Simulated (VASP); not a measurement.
Calculation: PBE GGA, VASP's PBE PAW potentials (set 64) (plane waves; VASP).

The input files of a VASP run:

### POSCAR
```
ZnF2
1.0
  4.8044989409   0.0000000000   0.0000000000
  0.0000000000   4.8044989409   0.0000000000
  0.0000000000   0.0000000000   3.1862536171
Zn F
2 4
Cartesian
  0.0000000000   0.0000000000   0.0000000000
  2.4022494705   2.4022494705   1.5931268086
  1.4557631791   1.4557631791   0.0000000000
  3.8580126495   0.9464862914   1.5931268086
  0.9464862914   3.8580126495   1.5931268086
  3.3487357618   3.3487357618   0.0000000000
```

**KPOINTS**
```
kpoints
0
Gamma
  6 6 9
```

**INCAR**
```
SYSTEM = ZnF2
PREC = Normal
ENCUT = 450
EDIFF = 1E-5
NELM = 100
ALGO = Fast
LREAL = .FALSE.
LASPH = .TRUE.
ISMEAR = 0
SIGMA = 0.05
GGA = PE
LMAXMIX = 4
LWAVE = .FALSE.
LCHARG = .FALSE.
NELMIN = 4
IBRION = 2
ISIF = 2
NSW = 20
EDIFFG = -0.03
```

POTCAR, in this order: Zn F (PBE.64 set). Program: vasp_std.

The resulting files:

OUTCAR:
```
 ion  position               nearest neighbor table
   1  0.000  0.000  0.000-   3 2.06   6 2.06   5 2.08   4 2.08   4 2.08   5 2.08
   2  0.500  0.500  0.500-   4 2.06   5 2.06   3 2.08   6 2.08   3 2.08   6 2.08
   3  0.303  0.303  0.000-   1 2.06   2 2.08   2 2.08
   4  0.803  0.197  0.500-   2 2.06   1 2.08   1 2.08
   5  0.197  0.803  0.500-   2 2.06   1 2.08   1 2.08
   6  0.697  0.697  0.000-   1 2.06   2 2.08   2 2.08
  LATTYP: Found a simple tetragonal cell.
 ALAT       =     4.8044989409
 C/A-ratio  =     0.6631812508
 Subroutine PRICEL returns:
 Original cell was already a primitive cell.
 Subroutine GETGRP returns: Found 16 space group operations
The static configuration has the point symmetry D_2h.
 The point group associated with its full space group is D_4h.
The dynamic configuration has the point symmetry D_2h.
 Subroutine INISYM returns: Found 16 space group operations
 Subroutine IBZKPT returns following result:
 Found     50 irreducible k-points:

 Following reciprocal coordinates:
            Coordinates               Weight
  0.000000  0.000000  0.000000      1.000000
  0.166667  0.000000  0.000000      4.000000
  0.333333  0.000000  0.000000      4.000000
  0.500000  0.000000  0.000000      2.000000
  0.166667  0.166667  0.000000      4.000000
  0.333333  0.166667  0.000000      8.000000
  0.500000  0.166667  0.000000      4.000000
  0.333333  0.333333  0.000000      4.000000
  0.500000  0.333333  0.000000      4.000000
  0.500000  0.500000  0.000000      1.000000
  0.000000  0.000000  0.111111      2.000000
  0.166667  0.000000  0.111111      8.000000
  0.333333  0.000000  0.111111      8.000000
  0.500000  0.000000  0.111111      4.000000
  0.166667  0.166667  0.111111      8.000000
  0.333333  0.166667  0.111111     16.000000
  0.500000  0.166667  0.111111      8.000000
  0.333333  0.333333  0.111111      8.000000
...
```

**OSZICAR**
```
       N       E                     dE             d eps       ncg     rms          rms(c)
DAV:   1     0.567812694498E+03    0.56781E+03   -0.25525E+04  3116   0.204E+03
DAV:   2     0.362616702564E+02   -0.53155E+03   -0.50985E+03  3487   0.503E+02
DAV:   3    -0.248780500616E+02   -0.61140E+02   -0.60800E+02  3555   0.184E+02
DAV:   4    -0.261048114716E+02   -0.12268E+01   -0.12257E+01  3548   0.287E+01
DAV:   5    -0.261161298814E+02   -0.11318E-01   -0.11318E-01  3534   0.264E+00    0.136E+01
RMM:   6    -0.233071964562E+02    0.28089E+01   -0.97969E+00  3212   0.194E+01    0.934E+00
RMM:   7    -0.232900626001E+02    0.17134E-01   -0.10165E+00  3212   0.850E+00    0.402E+00
RMM:   8    -0.232586620412E+02    0.31401E-01   -0.18180E-01  3145   0.311E+00    0.200E+00
RMM:   9    -0.232568352521E+02    0.18268E-02   -0.58534E-02  3100   0.253E+00    0.202E-01
RMM:  10    -0.232572737636E+02   -0.43851E-03   -0.12790E-02  3119   0.662E-01    0.940E-02
RMM:  11    -0.232577002511E+02   -0.42649E-03   -0.45815E-03  3100   0.657E-01    0.832E-02
RMM:  12    -0.232575595395E+02    0.14071E-03   -0.78508E-04  2997   0.243E-01    0.422E-02
RMM:  13    -0.232575566140E+02    0.29255E-05   -0.22941E-04  2857   0.855E-02    0.192E-02
RMM:  14    -0.232575577721E+02   -0.11581E-05   -0.17951E-05  1919   0.297E-02
   1 F= -.23257558E+02 E0= -.23257558E+02  d E =-.232576E+02
       N       E                     dE             d eps       ncg     rms          rms(c)
DAV:   1    -0.232573077257E+02    0.24889E-03   -0.25516E-01  3548   0.382E+00    0.854E-02
RMM:   2    -0.232581572942E+02   -0.84957E-03   -0.86759E-03  3110   0.650E-01    0.498E-02
RMM:   3    -0.232581665847E+02   -0.92905E-05   -0.66453E-04  3043   0.230E-01    0.273E-02
RMM:   4    -0.232581654313E+02    0.11534E-05   -0.87521E-05  2591   0.816E-02
   2 F= -.23258165E+02 E0= -.23258165E+02  d E =-.607659E-03
       N       E                     dE             d eps       ncg     rms          rms(c)
DAV:   1    -0.232545153560E+02    0.36512E-02   -0.12489E+00  3135   0.843E+00    0.187E-01
RMM:   2    -0.232586275078E+02   -0.41122E-02   -0.42036E-02  3109   0.144E+00    0.122E-01
RMM:   3    -0.232586789673E+02   -0.51460E-04   -0.32978E-03  3105   0.512E-01    0.630E-02
RMM:   4    -0.232586745616E+02    0.44058E-05   -0.43587E-04  3028   0.183E-01    0.473E-02
RMM:   5    -0.232586630379E+02    0.11524E-04   -0.80921E-05  2833   0.797E-02    0.152E-02
RMM:   6    -0.232586645216E+02   -0.14837E-05   -0.12884E-05  1806   0.330E-02
   3 F= -.23258665E+02 E0= -.23258665E+02  d E =-.110675E-02
```

**OUTCAR**
```
------------------------ aborting loop because EDIFF is reached ----------------------------------------
  FORCE on cell =-STRESS in cart. coord.  units (eV):
  Direction    XX          YY          ZZ          XY          YZ          ZX
  --------------------------------------------------------------------------------------
  Total       -1.2844839     -1.2844839     -1.2606294      0.0000000      0.0000000      0.0000000
  in kB      -27.9809665    -27.9809665    -27.4613243      0.0000000      0.0000000      0.0000000
  external PRESSURE =     -27.8077524 kB  Pullay stress =       0.0000000 kB
  volume of cell :       73.55
      direct lattice vectors                 reciprocal lattice vectors
     4.804498941  0.000000000  0.000000000     0.208138250  0.000000000  0.000000000
     0.000000000  4.804498941  0.000000000     0.000000000  0.208138250  0.000000000
     0.000000000  0.000000000  3.186253617     0.000000000  0.000000000  0.313848212
 POSITION                                       TOTAL-FORCE (eV/Angst)
 -----------------------------------------------------------------------------------
      0.00000      0.00000      0.00000         0.000000      0.000000      0.000000
      2.40225      2.40225      1.59313         0.000000      0.000000      0.000000
      1.46246      1.46246      0.00000        -0.000154     -0.000154      0.000000
      3.86471      0.93979      1.59313        -0.000154      0.000154      0.000000
      0.93979      3.86471      1.59313         0.000154     -0.000154      0.000000
      3.34204      3.34204      0.00000         0.000154      0.000154      0.000000
 -----------------------------------------------------------------------------------
    total drift:                                0.000000      0.000000      0.000000
  FREE ENERGIE OF THE ION-ELECTRON SYSTEM (eV)
  ---------------------------------------------------
  free  energy   TOTEN  =       -23.2586645216 eV

  energy  without entropy=      -23.2586645216  energy(sigma->0) =      -23.25866452

 reached required accuracy - stopping structural energy minimisation
```
(Selected blocks of OUTCAR.)

CONTCAR:
```
ZnF2
   1.00000000000000
     4.8044989409000003    0.0000000000000000    0.0000000000000000
     0.0000000000000000    4.8044989409000003    0.0000000000000000
     0.0000000000000000    0.0000000000000000    3.1862536171000002
  Zn              F
     2     4
Direct
     0.0000000000000000    0.0000000000000000    0.0000000000000000
     0.5000000000000000    0.5000000000000000    0.5000000000000000
     0.3043941784930671    0.3043941784930671    0.0000000000000000
     0.8043941784930672    0.1956058215069329    0.5000000000000000
     0.1956058215069329    0.8043941784930672    0.5000000000000000
     0.6956058215069328    0.6956058215069328    0.0000000000000000
```

At this cut-off the stress carries a Pulay error, which pulls relaxed volumes low.

The compound is ZnF2 in the rutile structure. This run relaxes the ions in a fixed cell. Symmetry was kept, so distortions that lower it aren't found.
